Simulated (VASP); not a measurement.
# SrB2N4 (P4/mmm) in VASP: further runs

One crystal, SrB2N4, is run at these levels: PBE; tasks: single point.

All numbers are computed with VASP 6.6.1; they aren't measurements. Logs are shortened: lines on timing, memory, paths and dates and some standing lists are left out, and cuts for length are marked.

### 1 The cell of the first run

It takes space group P4/mmm (No. 123, tetragonal). The conventional cell has a = 5.329 Å, b = 5.329 Å, c = 3.363 Å, α = 90.00°, β = 90.00°, γ = 90.00°. Sr (site symmetry 4/mmm) is surrounded by 4 N at 1.67 Å. B (site symmetry mmm) is surrounded by 8 N at 2.53 Å. N (site symmetry m2m) has 1 Sr at 1.67 Å as nearest neighbours.

The cell was built by a generator and needn't be a form met in nature.

### 2 Single point, PBE (species swapped into the Cs2PdCl4 type (P4/mmm, No. 123))

INCAR

```
  PREC = Accurate
  ENCUT = 520
  EDIFF = 1E-6
  ISMEAR = 0
  SIGMA = 0.1
  LREAL = False
  LASPH = True
  NELM = 100
  ALGO = Normal
  ISIF = 2
  LWAVE = False
  LCHARG = True
  GGA = PE
  LELF = True
  LVHAR = True
  NBANDS = 27
```

KPOINTS

```
Automatic mesh
0
Gamma
  4 4 6
```

POSCAR

```
SrB2N4
1.0
    5.3290599400      0.0000000000      0.0000000000
    0.0000000000      5.3290599400      0.0000000000
    0.0000000000      0.0000000000      3.3625148800
Sr B N
1 2 4
Direct
    0.0000000000      0.0000000000      0.0000000000
    0.0000000000      0.5000000000      0.5000000000
    0.5000000000      0.0000000000      0.5000000000
    0.2210000000      0.2210000000      0.0000000000
    0.7790000000      0.2210000000      0.0000000000
    0.7790000000      0.7790000000      0.0000000000
    0.2210000000      0.7790000000      0.0000000000
```

Potentials or basis: VASP PAW PBE potentials, release 64 (Sr_sv, B, N).

Command:

```
cat potpaw_PBE.64/Sr_sv/POTCAR potpaw_PBE.64/B/POTCAR potpaw_PBE.64/N/POTCAR > POTCAR
mpirun -np 1 vasp_std > vasp.out
```

OUTCAR:

```text
PREC = Accurate
   ENCUT = 520
   EDIFF = 1E-6
   ISMEAR = 0
   LREAL = False
   LASPH = True
   NELM = 100
   ISIF = 2
   GGA = PE

 ion  position               nearest neighbor table
   1  0.000  0.000  0.000-   4 1.67   5 1.67   6 1.67   7 1.67   2 3.15   3 3.15   2 3.15   3 3.15
                             2 3.15   2 3.15   3 3.15   3 3.15
   2  0.000  0.500  0.500-   1 3.15   1 3.15   1 3.15   1 3.15
   3  0.500  0.000  0.500-   1 3.15   1 3.15   1 3.15   1 3.15
   4  0.221  0.221  0.000-   1 1.67
   5  0.779  0.221  0.000-   1 1.67
   6  0.779  0.779  0.000-   1 1.67
   7  0.221  0.779  0.000-   1 1.67

 -----------------------------------------------------------------------------
|                                                                             |
|           W    W    AA    RRRRR   N    N  II  N    N   GGGG   !!!           |
|           W    W   A  A   R    R  NN   N  II  NN   N  G    G  !!!           |
|           W    W  A    A  R    R  N N  N  II  N N  N  G       !!!           |
|           W WW W  AAAAAA  RRRRR   N  N N  II  N  N N  G  GGG   !            |
|           WW  WW  A    A  R   R   N   NN  II  N   NN  G    G                |
|           W    W  A    A  R    R  N    N  II  N    N   GGGG   !!!           |
|                                                                             |
|     The distance between some ions is very small. Please check the          |
|     nearest-neighbor list in the OUTCAR file.                               |
|     I HOPE YOU KNOW WHAT YOU ARE DOING!                                     |
|                                                                             |
 -----------------------------------------------------------------------------

  LATTYP: Found a simple tetragonal cell.
 ALAT       =     5.3290599400
 C/A-ratio  =     0.6309771175

  Lattice vectors:

 A1 = (   5.3290599400,   0.0000000000,   0.0000000000)
 A2 = (   0.0000000000,   5.3290599400,   0.0000000000)
 A3 = (   0.0000000000,   0.0000000000,   3.3625148800)

Analysis of symmetry for initial positions (statically):
=====================================================================
 Subroutine PRICEL returns:
 Original cell was already a primitive cell.

 Routine SETGRP: Setting up the symmetry group for a
 simple tetragonal supercell.

 Subroutine GETGRP returns: Found 16 space group operations
 (whereof 16 operations were pure point group operations)
 out of a pool of 16 trial point group operations.

The static configuration has the point symmetry D_4h.

Analysis of symmetry for dynamics (positions and initial velocities):
=====================================================================
 Subroutine PRICEL returns:
 Original cell was already a primitive cell.

 Routine SETGRP: Setting up the symmetry group for a
 simple tetragonal supercell.

 Subroutine GETGRP returns: Found 16 space group operations
 (whereof 16 operations were pure point group operations)
 out of a pool of 16 trial point group operations.

The dynamic configuration has the point symmetry D_4h.

 Subroutine INISYM returns: Found 16 space group operations
 (whereof 16 operations are pure point group operations),
 and found     1 'primitive' translations

----------------------------------------------------------------------------------------

                                     Primitive cell

  volume of cell :      95.4917

  direct lattice vectors                    reciprocal lattice vectors
     5.329059940  0.000000000  0.000000000     0.187650357  0.000000000  0.000000000
     0.000000000  5.329059940  0.000000000     0.000000000  0.187650357  0.000000000
     0.000000000  0.000000000  3.362514880     0.000000000  0.000000000  0.297396453

  length of vectors
     5.329059940  5.329059940  3.362514880     0.187650357  0.187650357  0.297396453

  position of ions in fractional coordinates (direct lattice)
     0.000000000  0.000000000  0.000000000
     0.000000000  0.500000000  0.500000000
     0.500000000  0.000000000  0.500000000
     0.221000000  0.221000000  0.000000000
     0.779000000  0.221000000  0.000000000
     0.779000000  0.779000000  0.000000000
     0.221000000  0.779000000  0.000000000

  ion indices of the primitive-cell ions
   primitive index   ion index
                 1           1
                 2           2
                 3           3
                 4           4
                 5           5
                 6           6
                 7           7

----------------------------------------------------------------------------------------

 KPOINTS: Automatic mesh

Automatic generation of k-mesh.
 Grid dimensions read from file:
 generate k-points for:    4    4    6

 Generating k-lattice:

  Cartesian coordinates                     Fractional coordinates (reciprocal lattice)
     0.046912589  0.000000000  0.000000000     0.250000000  0.000000000  0.000000000
     0.000000000  0.046912589  0.000000000     0.000000000  0.250000000  0.000000000
     0.000000000  0.000000000  0.049566076     0.000000000  0.000000000  0.166666667

  Length of vectors
     0.046912589  0.046912589  0.049566076

  Shift w.r.t. Gamma in fractional coordinates (k-lattice)
     0.000000000  0.000000000  0.000000000

 Subroutine IBZKPT returns following result:
 ===========================================

 Found     24 irreducible k-points:

 Following reciprocal coordinates:
            Coordinates               Weight
  0.000000  0.000000  0.000000      1.000000
  0.250000  0.000000  0.000000      4.000000
  0.500000  0.000000  0.000000      2.000000
  0.250000  0.250000  0.000000      4.000000
  0.500000  0.250000  0.000000      4.000000
  0.500000  0.500000  0.000000      1.000000
[... 16 lines left out ...]
  0.500000  0.250000  0.500000      4.000000
  0.500000  0.500000  0.500000      1.000000
   k-points           NKPTS =     24   k-points in BZ     NKDIM =     24   number of bands    NBANDS=     27
   number of dos      NEDOS =    301   number of ions     NIONS =      7
   total plane-waves  NPLWV =  44800
   dimension x,y,z NGX =    40 NGY =   40 NGZ =   28
   dimension x,y,z NGXF=    80 NGYF=   80 NGZF=   56
   ions per type =               1   2   4
   NGX,Y,Z   is equivalent  to a cutoff of  12.48, 12.48, 13.84 a.u.
   NGXF,Y,Z  is equivalent  to a cutoff of  24.96, 24.96, 27.69 a.u.
 SYSTEM =  unknown system
   PREC   = accura    normal or accurate (medium, high low for compatibility)
   ISTART =      0    job   : 0-new  1-cont  2-samecut
   ICHARG =      2    charge: 1-file 2-atom 10-const
   ISPIN  =      1    spin polarized calculation?
   LNONCOLLINEAR =      F non collinear calculations
   LSORBIT =      F    spin-orbit coupling
   LASPH  =      T    aspherical Exc in radial PAW
   ENCUT  =  520.0 eV  38.22 Ry    6.18 a.u.   9.91  9.91  6.25*2*pi/ulx,y,z
   NELM   =    100;   NELMIN=  2; NELMDL= -5     # of ELM steps
   EDIFF  = 0.1E-05   stopping-criterion for ELM
   LREAL  =      F    real-space projection
   EDIFFG = 0.1E-04   stopping-criterion for IOM
   NSW    =      0    number of steps for IOM
   IBRION =     -1    ionic relax: 0-MD 1-quasi-New 2-CG
   NFREE  =      0    steps in history (QN), initial steepest desc. (CG)
   ISIF   =      2    stress and relaxation
   ISYM   =      2    0-nonsym 1-usesym 2-fastsym
   POTIM  = 0.5000    time-step for ionic-motion
   TEBEG  =    0.0;   TEEND  =   0.0 temperature during run
   PSTRESS=    0.0 pullay stress
   NELECT =      36.0000    total number of electrons
   NUPDOWN=      -1.0000    fix difference up-down
   EMIN   =  10.00;   EMAX   =-10.00  energy-range for DOS
   EFERMI =   0.00;   METHOD = LEGACY
   ISMEAR =     0;   SIGMA  =   0.10  broadening in eV -4-tet -1-fermi 0-gaus
   EFERMI_NEDOS =   21; number of points for ismear=-14 and -15
   IALGO  =     38    algorithm
   IMIX   =      4    mixing-type and parameters
     AMIX     =   0.40;   BMIX     =  1.00
     AMIX_MAG =   1.60;   BMIX_MAG =  1.00
  volume/ion in A,a.u.               =      13.64        92.06
  Fermi-wavevector in a.u.,A,eV,Ry     =   1.182644  2.234872 19.029730  1.398646
  Thomas-Fermi vector in A             =   2.318894
   LORBIT       =      0    0 simple, 1 ext, 2 COOP (PROOUT), +10 PAW based schemes
   GGA     = PE    functional components
   LHFCALC =     F    Hartree Fock is set to
   AEXX    =    0.0000 exact exchange contribution
   IVDW    =     0    specifies the selected vdW correction
   LEPSILON=     F    determine dielectric tensor
   LRPA    =     F    only Hartree local field effects (RPA)
 non-spin polarized calculation
 Gauss-broadening in eV      SIGMA  =   0.10
  energy-cutoff  :      520.00
  volume of cell :       95.49
 maximum number of plane-waves:      2596
 NGX is ok and might be reduce to    40
   NGX = 19   NGY = 19   NGZ = 13

 number of electron      35.9999999 magnetization

 Free energy of the ion-electron system (eV)
  ---------------------------------------------------
  ext. energy  EPLUGINS =         0.00000000
  ---------------------------------------------------
  free energy    TOTEN  =       -15.90642055 eV

  energy without entropy =      -15.88743646  energy(sigma->0) =      -15.89692851

 E-fermi :   1.2514     XC(G=0):  -9.5476

 val. band max:        1.2322620549   @ k =   0.2500   0.0000   0.0000
 cond. band min:       1.2606346558   @ k =   0.0000   0.0000   0.1667
 fundamental gap:      0.0283726009
 Fermi energy:         1.2514391261

 k-point     1 :       0.0000    0.0000    0.0000
  band No.  band energies     occupation
      1     -33.9169      2.00000
      2     -20.2504      2.00000
      3     -20.2504      2.00000
      4     -14.0730      2.00000
      5     -12.3627      2.00000
      6     -11.6344      2.00000
[... 19 lines left out ...]
     26       5.0643      0.00000
     27       6.5244      0.00000

 k-point     2 :       0.2500    0.0000    0.0000
  band No.  band energies     occupation
      1     -33.9165      2.00000
      2     -20.2706      2.00000
      3     -20.2464      2.00000
      4     -14.0712      2.00000
      5     -12.4384      2.00000
      6     -11.4336      2.00000
[... 19 lines left out ...]
     26       5.6143      0.00000
     27       6.2193      0.00000

 k-point     3 :       0.5000    0.0000    0.0000
  band No.  band energies     occupation
      1     -33.9160      2.00000
      2     -20.2905      2.00000
      3     -20.2424      2.00000
      4     -14.0695      2.00000
      5     -12.5102      2.00000
      6     -11.2019      2.00000
[... 19 lines left out ...]
     26       5.4881      0.00000
     27       6.1266      0.00000

 k-point     4 :       0.2500    0.2500    0.0000
  band No.  band energies     occupation
      1     -33.9161      2.00000
      2     -20.2667      2.00000
      3     -20.2661      2.00000
      4     -14.0695      2.00000
      5     -12.5184      2.00000
      6     -11.2209      2.00000
[... 19 lines left out ...]
     26       6.0023      0.00000
     27       6.0044      0.00000
[... 516 lines left out ...]
      4     -14.9872      2.00000
      5     -12.3364      2.00000
      6     -10.7719      2.00000
[... 19 lines left out ...]
     26       5.8248      0.00000
     27       6.4673      0.00000

 k-point    23 :       0.5000    0.2500    0.5000
  band No.  band energies     occupation
      1     -33.8411      2.00000
      2     -20.1809      2.00000
      3     -20.1610      2.00000
      4     -14.9826      2.00000
      5     -12.3963      2.00000
      6     -10.5826      2.00000
[... 19 lines left out ...]
     26       5.8660      0.00000
     27       6.3694      0.00000

 k-point    24 :       0.5000    0.5000    0.5000
  band No.  band energies     occupation
      1     -33.8408      2.00000
      2     -20.1773      2.00000
      3     -20.1773      2.00000
      4     -14.9779      2.00000
      5     -12.4588      2.00000
      6     -10.3847      2.00000
[... 19 lines left out ...]
     26       6.0422      0.00000
     27       6.8632      0.00000

------------------------ aborting loop because EDIFF is reached ----------------------------------------

  FORCE on cell =-STRESS in cart. coord.  units (eV):
  Direction    XX          YY          ZZ          XY          YZ          ZX
  --------------------------------------------------------------------------------------
  -------------------------------------------------------------------------------------
  Total       30.1889922     30.1889922     -9.1464296      0.0000000     -0.0000000      0.0000000
  in kB      506.5167041    506.5167041   -153.4605508      0.0000000     -0.0000000      0.0000000
  external PRESSURE =     286.5242858 kB  Pullay stress =       0.0000000 kB

 VOLUME and BASIS-vectors are now :
 -----------------------------------------------------------------------------
  energy-cutoff  :      520.00
  volume of cell :       95.49
      direct lattice vectors                 reciprocal lattice vectors
     5.329059940  0.000000000  0.000000000     0.187650357  0.000000000  0.000000000
     0.000000000  5.329059940  0.000000000     0.000000000  0.187650357  0.000000000
     0.000000000  0.000000000  3.362514880     0.000000000  0.000000000  0.297396453

 POSITION                                       TOTAL-FORCE (eV/Angst)
 -----------------------------------------------------------------------------------
      0.00000      0.00000      0.00000         0.000000      0.000000      0.000000
      0.00000      2.66453      1.68126         0.000000      0.000000      0.000000
      2.66453      0.00000      1.68126         0.000000      0.000000      0.000000
      1.17772      1.17772      0.00000         7.857784      7.857784     -0.000000
      4.15134      1.17772      0.00000        -7.857784      7.857784     -0.000000
      4.15134      4.15134      0.00000        -7.857784     -7.857784      0.000000
      1.17772      4.15134      0.00000         7.857784     -7.857784      0.000000
 -----------------------------------------------------------------------------------
    total drift:                               -0.000000      0.000000      0.000000

  FREE ENERGIE OF THE ION-ELECTRON SYSTEM (eV)
  ---------------------------------------------------
  free  energy   TOTEN  =       -15.9064205491 eV

  energy  without entropy=      -15.8874364642  energy(sigma->0) =      -15.89692851
```

Wall time 69 s (1 thread of Intel Xeon Platinum 8488C (Sapphire Rapids), shared host); peak memory 0.23 GiB.

What came out:

```yaml
Free_energy: -15.9064 eV
Pressure: 28.7 GPa
Largest_force: 11.113 eV/Å
Band_gap_on_the_k_mesh: none (metal or under the smearing width)
```

Forces in eV/Å, atoms in the order of the input:
```
Sr   0.000  0.000  0.000
B    0.000  0.000  0.000
B    0.000  0.000  0.000
N    7.858  7.858  0.000
N   -7.858  7.858  0.000
N   -7.858 -7.858  0.000
N    7.858 -7.858  0.000
```

Stress tensor (GPa, compression positive):
```
 50.65   0.00   0.00
  0.00  50.65   0.00
  0.00   0.00 -15.35
```

Levels at points of the mesh, in eV from the Fermi level:
| k point | band 16 | band 17 | band 18 | band 19 | band 20 | band 21 |
| --- | --- | --- | --- | --- | --- | --- |
| (0.00, 0.00, 0.00) | -1.13 | -0.72 | -0.51 | -0.09 | 1.24 | 2.27 |
| (0.50, 0.00, 0.00) | -0.65 | -0.24 | -0.12 | 0.27 | 0.32 | 1.89 |
| (0.50, 0.50, 0.00) | -0.85 | -0.41 | 0.03 | 0.86 | 0.86 | 1.15 |
| (0.00, 0.00, 0.50) | -1.15 | -0.90 | -0.90 | 1.34 | 2.11 | 2.26 |
| (0.50, 0.00, 0.50) | -0.75 | -0.56 | -0.54 | -0.29 | 0.84 | 2.86 |
| (0.50, 0.50, 0.50) | -2.52 | -0.32 | -0.32 | 0.17 | 0.35 | 2.09 |

Caveat: the pressure on the cell as given is tens of GPa; forces of over 1 eV/Å show positions far from the minimum, so gaps and moduli don't describe the material at rest.

(Part 1 of 2 ends here.)
